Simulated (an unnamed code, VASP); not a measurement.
# TeWSe (1T WSeTe monolayer): VASP beside the unnamed code, part 2 of 2

Wanted: the spread between two codes on one cell, functional and k mesh. Of the first pair: The structure shown is the end of the unnamed-code relaxation below.

VASP 6.6.1 and the unnamed code.

So far: Starting point; the unnamed code: relaxation, PBE; VASP: single point, PBE, cell relaxed in part, pair 1; Comparison.

## Step 6: VASP: single point, PBE, start cell, pair 2

Level of this step: PBE, no spin polarisation; plane waves and PAW (W, Se, Te) (VASP).

The same cell, functional, mesh and smearing now go to VASP, with its own data sets.

File INCAR:

```
SYSTEM = TeWSe
PREC = Accurate
ENCUT = 520
EDIFF = 1E-06
NELM = 120
ISMEAR = -1
SIGMA = 0.05
LREAL = .FALSE.
ALGO = Normal
GGA = PE
NBANDS = 15
LASPH = .TRUE.
LORBIT = 11
LWAVE = .FALSE.
LCHARG = .FALSE.
ISIF = 2
GGA_COMPAT = .FALSE.
EFERMI = MIDGAP
```

File POSCAR:

```
TeWSe
1.0
    3.9925200000      0.0000000000      0.0000000000
   -1.9962600000      3.4576240000      0.0000000000
    0.0000000000      0.0000000000     16.3500000000
W Se Te
1 1 1
Direct
    0.0000000000      0.0000000000      0.5061241590
    0.3333333815      0.6666667631      0.5993653211
    0.6666666185      0.3333332369      0.3945105199
```

File KPOINTS:

```
Automatic mesh
0
Gamma
5 5 1
0 0 0
```

Potentials, in the order of the species: W, Se and Te (PBE family, release 64).

Launch:

```console
> mpirun -np 1 vasp_std
```

Numbers of over 12 decimals in the logs are rounded to 6 here.

The program printed:

```text
[... set-up lines as in an earlier step ...]
 entering main loop
       N       E                     dE             d eps       ncg     rms          rms(c)
DAV:   1     0.967625473174E+02    0.96763E+02   -0.58013E+03   150   0.872E+02
DAV:   2    -0.695424012719E+01   -0.10372E+03   -0.94943E+02   207   0.149E+02
DAV:   3    -0.198121469500E+02   -0.12858E+02   -0.12718E+02   213   0.581E+01
DAV:   4    -0.201647380230E+02   -0.35259E+00   -0.35050E+00   200   0.119E+01
[...]
DAV:  20    -0.185120461606E+02   -0.95389E-05   -0.25693E-07   153   0.171E-03    0.153E-03
DAV:  21    -0.185120478262E+02   -0.16656E-05   -0.65073E-08   166   0.128E-03    0.848E-04
DAV:  22    -0.185120485043E+02   -0.67804E-06   -0.34859E-08   166   0.698E-04
   1 F= -.18512049E+02 E0= -.18503098E+02  d E =-.179009E-01
```

OUTCAR, selected parts (step 6):

```text
  Total       -8.9529348     -8.9529361     -5.8444512      0.0000000      0.0000000     -0.0000000
  in kB      -63.5526088    -63.5526182    -41.4869683      0.0000000      0.0000000     -0.0000000
  external PRESSURE =     -56.1973984 kB  Pullay stress =       0.0000000 kB

 POSITION                                       TOTAL-FORCE (eV/Angst)
 -----------------------------------------------------------------------------------
      0.00000      0.00000      8.27513         0.000000      0.000000      0.107151
     -0.00000      2.30508      9.79962         0.000000     -0.000000     -1.799619
      1.99626      1.15254      6.45025        -0.000000      0.000000      1.692467
 -----------------------------------------------------------------------------------
    total drift:                                0.000000     -0.000026     -0.000070

  FREE ENERGIE OF THE ION-ELECTRON SYSTEM (eV)
  ---------------------------------------------------
  free  energy   TOTEN  =       -18.5120485043 eV

  energy  without entropy=      -18.4941476186  energy(sigma->0) =      -18.50309806

[... 3 further parts left out ...]
[key lines of the parts left out:]
E-fermi :  -1.3870
```

## Step 7: Comparison

What differs besides the data sets and the points named for the pairs above, as far as they apply: the data sets hold 46 valence electrons in the unnamed code (on its PAW soft_1 files) and 18 in VASP; the cutoff is 420 eV in the unnamed code and 520 eV in VASP. Total energies have different zeros and are not compared.

Forces (eV/Å; atoms numbered as in POSCAR):

```tsv
atom	unnamed code x, y, z	VASP x, y, z
W1	0.000, 0.000, 0.101	0.000, 0.000, 0.107
Se2	0.000, 0.000, -1.743	0.000, 0.000, -1.800
Te3	0.000, 0.000, 1.642	0.000, 0.000, 1.692
```

The forces differ by 25 meV/Å r.m.s., which is 3.1 % of the r.m.s. force of 0.824 eV/Å (both taken over all components). Where the cell holds vacuum, a pressure given here is an average over it and none of the material.

## Step 8: unnamed code: relaxation, PBE

This run makes the geometry at which the two programs are then compared.

The structure compared here is the end of the unnamed-code relaxation.

This is the run of step 5 again, met here at its other cell.

## Step 9: VASP: single point, PBE, cell relaxed in part, pair 3

The same cell, functional, mesh and smearing now go to VASP, with its own data sets.

Changes to INCAR since step 6:

```diff
@@ -2,3 +2,3 @@
 PREC = Accurate
-ENCUT = 520
+ENCUT = 600
 EDIFF = 1E-06
```

File POSCAR:

```
TeWSe
1.0
    3.4031840358      0.0000000000      0.0000000000
   -1.7015920179      2.9472438287      0.0000000000
    0.0000000000      0.0000000000     16.3500000000
W Se Te
1 1 1
Direct
    0.0000000000      0.0000000000      0.5069600722
    0.3333333333      0.6666666667      0.6059472356
    0.6666666667      0.3333333333      0.3870926922
```

KPOINTS is that of step 6.

Launch:

```console
> mpirun -np 1 vasp_std
```

The program printed:

```text
[... set-up lines as in an earlier step ...]
 entering main loop
       N       E                     dE             d eps       ncg     rms          rms(c)
DAV:   1     0.110845015663E+03    0.11085E+03   -0.62246E+03   150   0.987E+02
DAV:   2    -0.958809457254E+01   -0.12043E+03   -0.11469E+03   238   0.182E+02
DAV:   3    -0.205789723626E+02   -0.10991E+02   -0.10864E+02   220   0.590E+01
DAV:   4    -0.208069604605E+02   -0.22799E+00   -0.22779E+00   200   0.100E+01
[...]
DAV:  19    -0.199302795913E+02   -0.11120E-04   -0.44132E-07   174   0.336E-03    0.267E-03
DAV:  20    -0.199302881265E+02   -0.85352E-05   -0.47834E-07   146   0.273E-03    0.156E-03
DAV:  21    -0.199302890239E+02   -0.89738E-06   -0.54487E-08   166   0.127E-03
   1 F= -.19930289E+02 E0= -.19930024E+02  d E =-.529504E-03
```

Hardware: 1 MPI rank of Intel Xeon Platinum 8259CL at 2.50GHz (Skylake/Cascade Lake), shared host.

OUTCAR, selected parts (step 9):

```text
  Total       -0.2496069     -0.2496069     -0.2765127      0.0000000      0.0000000     -0.0000000
  in kB       -2.4386408     -2.4386408     -2.7015087      0.0000000      0.0000000     -0.0000000
  external PRESSURE =      -2.5262635 kB  Pullay stress =       0.0000000 kB

 POSITION                                       TOTAL-FORCE (eV/Angst)
 -----------------------------------------------------------------------------------
      0.00000      0.00000      8.28880         0.000000      0.000000     -0.009757
     -0.00000      1.96483      9.90724        -0.000000      0.000000     -0.070332
      1.70159      0.98241      6.32897         0.000000     -0.000000      0.080089
 -----------------------------------------------------------------------------------
    total drift:                                0.000000     -0.000000     -0.000316

  FREE ENERGIE OF THE ION-ELECTRON SYSTEM (eV)
  ---------------------------------------------------
  free  energy   TOTEN  =       -19.9302890239 eV

  energy  without entropy=      -19.9297595195  energy(sigma->0) =      -19.93002427

[... 1 part as in an earlier step ...]

[... 2 further parts left out ...]
[key lines of the parts left out:]
E-fermi :   0.2700
```

## Step 10: Differences

What differs besides the data sets and the points named for the pairs above, as far as they apply: the data sets hold 46 valence electrons in the unnamed code (on its PAW soft_1 files) and 18 in VASP. Total energies have different zeros and are not compared.

Compared:

```tsv
quantity	unnamed code	VASP	difference
pressure (GPa)	-0.05	-0.25	+0.21
gap on the k mesh (eV)	0.673	0.670	+0.003
```

Forces (eV/Å; atoms numbered as in POSCAR):

```tsv
atom	unnamed code x, y, z	VASP x, y, z
W1	0.000, 0.000, 0.005	0.000, 0.000, -0.010
Se2	0.000, 0.000, -0.019	0.000, 0.000, -0.070
Te3	0.000, 0.000, 0.014	0.000, 0.000, 0.080
```

The forces differ by 28 meV/Å r.m.s., where the r.m.s. force is 0.008 eV/Å in the unnamed code and 0.036 eV/Å in VASP: the atoms lie near their places of rest in the unnamed code, so a percentage would say little (all taken over all components). A gap on the mesh is an upper bound, since the band edges may lie between its points; neither run holds spin-orbit coupling, which can move the band edges of a compound of W. Where the cell holds vacuum, a pressure given here is an average over it and none of the material.

## Step 11: Summary of results

| Quantity | Value |
| --- | --- |
| r.m.s. force difference (single point, PBE, cell relaxed in part, pair 1) | 29 meV/Å |
| r.m.s. force difference (single point, PBE, start cell, pair 2) | 3.1 % of the r.m.s. force |
| r.m.s. force difference (single point, PBE, cell relaxed in part, pair 3) | 28 meV/Å |

**Reading.** The r.m.s. force difference is 29 meV/Å (single point, PBE, cell relaxed in part, pair 1), beyond the 12 meV/Å picked in this series as the mark of a large difference. The data sets hold unlike numbers of valence electrons (46 in the unnamed code and 18 in VASP), so part of the differences may come from the potentials. What causes the difference of the single point, PBE, cell relaxed in part, pair 1 pair stays open here. What causes the difference of the single point, PBE, start cell, pair 2 pair stays open here. What causes the difference of the single point, PBE, cell relaxed in part, pair 3 pair stays open here. Such differences can come from data sets, numerical settings and the points named under the comparisons, not from the functional's error against experiment.

[Lines on the potential files, build, host, timing and source positions are cut from VASP's logs without a mark.]

[Logs are printed without paths, hosts, clocks, repeated set-up lines and the standing remarks that a program may print on its own settings, such as how far it seeks lower states.]

[Hosts, paths, dates, database ids (printed as entryN), source tags and the programs' standing remarks are cut or masked in the printed files.]

[VASP runs that did not converge can be left out without a line of their own.]
